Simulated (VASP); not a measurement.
Computed with PBE GGA, VASP's PBE PAW potentials (set 64) (plane waves; VASP).

VASP input:

File POSCAR:
```
Ga7InP8
1
    0.0000000000     5.5624096636     5.5624096636
    5.5624096636     0.0000000000     5.5624096636
    5.5624096636     5.5624096636     0.0000000000
In P Ga
1 8 7
Direct
  0.0000000000   0.0000000000   0.0000000000
  0.1300357079   0.1300357079   0.1300357079
  0.1300357079   0.1300357079   0.6098928764
  0.1300357079   0.6098928764   0.1300357079
  0.1249093237   0.6250302255   0.6250302255
  0.6098928764   0.1300357079   0.1300357079
  0.6250302255   0.1249093237   0.6250302255
  0.6250302255   0.6250302255   0.1249093237
  0.6250302255   0.6250302255   0.6250302255
  0.0002203133   0.0002203133   0.4997796867
  0.0002203133   0.4997796867   0.0002203133
  0.0002203133   0.4997796867   0.4997796867
  0.4997796867   0.0002203133   0.0002203133
  0.4997796867   0.0002203133   0.4997796867
  0.4997796867   0.4997796867   0.0002203133
  0.5000000000   0.5000000000   0.5000000000
```

File KPOINTS:
```
Automatic mesh
0
Gamma
4 4 4
0 0 0
```

### INCAR
```
# general
SYSTEM =Ga7InP8
PREC   =Accurate
ENCUT  =400
LREAL  =Auto
LASPH  =.TRUE.

# electronic loop
EDIFF  =1E-6
NELM   =100
ALGO   =Normal
LMAXMIX=4

# smearing
ISMEAR =0
SIGMA  =0.05

# functional
GGA    =PE

# output
LWAVE  =.TRUE.
LCHARG =.FALSE.
```

POTCAR, in this order: In_d P Ga_d (PBE.64 set). Program: vasp_std.

Output of the run:

**OUTCAR**
```
 ion  position               nearest neighbor table
   1  0.000  0.000  0.000-   3 2.51   4 2.51   6 2.51   2 2.51
   2  0.130  0.130  0.130-  10 2.38  11 2.38  13 2.38   1 2.51
   3  0.130  0.130  0.610-  12 2.38  14 2.38  10 2.38   1 2.51
   4  0.130  0.610  0.130-  12 2.38  15 2.38  11 2.38   1 2.51
   5  0.125  0.625  0.625-  16 2.41  11 2.41  10 2.41  12 2.41
   6  0.610  0.130  0.130-  14 2.38  15 2.38  13 2.38   1 2.51
   7  0.625  0.125  0.625-  16 2.41  13 2.41  10 2.41  14 2.41
   8  0.625  0.625  0.125-  16 2.41  13 2.41  11 2.41  15 2.41
   9  0.625  0.625  0.625-  16 2.41  14 2.41  15 2.41  12 2.41
  10  0.000  0.000  0.500-   2 2.38   3 2.38   5 2.41   7 2.41
  11  0.000  0.500  0.000-   2 2.38   4 2.38   5 2.41   8 2.41
  12  0.000  0.500  0.500-   3 2.38   4 2.38   9 2.41   5 2.41
  13  0.500  0.000  0.000-   2 2.38   6 2.38   7 2.41   8 2.41
  14  0.500  0.000  0.500-   3 2.38   6 2.38   9 2.41   7 2.41
  15  0.500  0.500  0.000-   4 2.38   6 2.38   9 2.41   8 2.41
  16  0.500  0.500  0.500-   5 2.41   7 2.41   8 2.41   9 2.41
  LATTYP: Found a face centered cubic cell.
 ALAT       =    11.1248193272
 Subroutine PRICEL returns:
 Original cell was already a primitive cell.
 Subroutine GETGRP returns: Found 24 space group operations
The static configuration has the point symmetry T_d .
The dynamic configuration has the point symmetry T_d .
 Subroutine INISYM returns: Found 24 space group operations
...
```

File OSZICAR:
```
       N       E                     dE             d eps       ncg     rms          rms(c)
DAV:   1     0.142965247511E+04    0.14297E+04   -0.52704E+04  1474   0.203E+03
DAV:   2     0.219653815721E+03   -0.12100E+04   -0.11726E+04  1456   0.604E+02
DAV:   3    -0.492527855373E+02   -0.26891E+03   -0.25380E+03  1648   0.206E+02
DAV:   4    -0.725512135866E+02   -0.23298E+02   -0.22879E+02  1680   0.596E+01
DAV:   5    -0.742540529829E+02   -0.17028E+01   -0.16941E+01  2144   0.164E+01    0.122E+01
DAV:   6    -0.721859519115E+02    0.20681E+01   -0.47624E+00  2000   0.156E+01    0.754E+00
DAV:   7    -0.720341034357E+02    0.15185E+00   -0.21298E+00  1784   0.439E+00    0.301E+00
DAV:   8    -0.720356251876E+02   -0.15218E-02   -0.36500E-01  1746   0.441E+00    0.774E-01
DAV:   9    -0.720357454239E+02   -0.12024E-03   -0.48333E-02  1712   0.225E+00    0.264E-01
DAV:  10    -0.720369272274E+02   -0.11818E-02   -0.96506E-03  1798   0.920E-01    0.226E-01
DAV:  11    -0.720374169137E+02   -0.48969E-03   -0.14127E-03  2144   0.287E-01    0.134E-01
DAV:  12    -0.720376410049E+02   -0.22409E-03   -0.79314E-04  1622   0.232E-01    0.191E-02
DAV:  13    -0.720376484745E+02   -0.74696E-05   -0.12101E-04  1688   0.102E-01    0.185E-02
DAV:  14    -0.720376529227E+02   -0.44482E-05   -0.21968E-05  1938   0.261E-02    0.129E-02
DAV:  15    -0.720376548283E+02   -0.19056E-05   -0.48037E-06  1448   0.198E-02    0.311E-03
DAV:  16    -0.720376549197E+02   -0.91437E-07   -0.17188E-06   986   0.189E-02
   1 F= -.72037655E+02 E0= -.72037655E+02  d E =-.129293E-11
```

**OUTCAR**
```
------------------------ aborting loop because EDIFF is reached ----------------------------------------
  FORCE on cell =-STRESS in cart. coord.  units (eV):
  Direction    XX          YY          ZZ          XY          YZ          ZX
  --------------------------------------------------------------------------------------
  Total       -0.1408616     -0.1408616     -0.1408616      0.0000000     -0.0000000      0.0000000
  in kB       -0.6556683     -0.6556683     -0.6556683      0.0000000     -0.0000000      0.0000000
  external PRESSURE =      -0.6556683 kB  Pullay stress =       0.0000000 kB
  volume of cell :      344.21
      direct lattice vectors                 reciprocal lattice vectors
     0.000000000  5.562409664  5.562409664    -0.089889100  0.089889100  0.089889100
     5.562409664  0.000000000  5.562409664     0.089889100 -0.089889100  0.089889100
     5.562409664  5.562409664  0.000000000     0.089889100  0.089889100 -0.089889100
 POSITION                                       TOTAL-FORCE (eV/Angst)
 -----------------------------------------------------------------------------------
      0.00000      0.00000      0.00000         0.000000      0.000000      0.000000
      1.44662      1.44662      1.44662         0.007968      0.007968      0.007968
      4.11579      4.11579      1.44662        -0.007968     -0.007968      0.007968
      4.11579      1.44662      4.11579        -0.007968      0.007968     -0.007968
      6.95335      4.17147      4.17147        -0.001256      0.001256      0.001256
      1.44662      4.11579      4.11579         0.007968     -0.007968     -0.007968
      4.17147      6.95335      4.17147         0.001256     -0.001256      0.001256
      4.17147      4.17147      6.95335         0.001256      0.001256     -0.001256
      6.95335      6.95335      6.95335        -0.001256     -0.001256     -0.001256
      2.78120      2.78120      0.00245         0.000000      0.000000     -0.020203
      2.78120      0.00245      2.78120         0.000000     -0.020203      0.000000
      5.55996      2.78120      2.78120         0.020203      0.000000      0.000000
      0.00245      2.78120      2.78120        -0.020203      0.000000      0.000000
      2.78120      5.55996      2.78120         0.000000      0.020203      0.000000
      2.78120      2.78120      5.55996         0.000000      0.000000      0.020203
      5.56241      5.56241      5.56241         0.000000      0.000000      0.000000
 -----------------------------------------------------------------------------------
    total drift:                                0.000023      0.000023      0.000021
  FREE ENERGIE OF THE ION-ELECTRON SYSTEM (eV)
  ---------------------------------------------------
  free  energy   TOTEN  =       -72.0376549197 eV

  energy  without entropy=      -72.0376549197  energy(sigma->0) =      -72.03765492
```
(Selected blocks of OUTCAR.)
